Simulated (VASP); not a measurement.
```yaml
crystal:
  lattice:
    - [2.83197, -1.43504, 0.00885]
    - [2.83197, 1.43504, 0.00885]
    - [-1.41811, 0.00000, 4.47811]
  atoms:
    - { symbol: Mn, position: [0.97796, 0.97796, 0.02031] }
    - { symbol: H, position: [0.48116, 0.48116, 0.54185] }
    - { symbol: O, position: [0.55408, 0.55408, 0.78484] }
    - { symbol: O, position: [0.39386, 0.39386, 0.23777] }
```

The numbers are results of PBEsol GGA, VASP's PBE PAW potentials (set 64) (plane waves; VASP), not measurements. Settings: 520 eV cut-off, 10×10×6 Γ-centred mesh, tetrahedra with Blöchl corrections, potentials Mn_pv H O.

The cores are frozen, which limits the accuracy of field gradients. The run has a spin-polarised start. Short O–H···O hydrogen bonds join the layers. Their lengths depend on the functional, and so do the field gradients at H and O. The cell holds one Mn atom. Other spin orders were not tried in this run.

**Question.** Give the principal components of the electric field gradient (V/Å²) and the asymmetry η at each nucleus.

**Answer.** 
| atom | Vxx | Vyy | Vzz | η |
|---|---|---|---|---|
| Mn1 | -20.8 | -4.6 | 25.4 | 0.64 |
| H2 | -6.6 | -5.6 | 12.2 | 0.08 |
| O3 | -39.7 | -9.8 | 49.5 | 0.60 |
| O4 | 14.1 | 13.9 | -28.0 | 0.01 |

The structure comes from a computed database's MnHO2 entry (Cm); how it stands against other phases isn't given here. It was relaxed first.
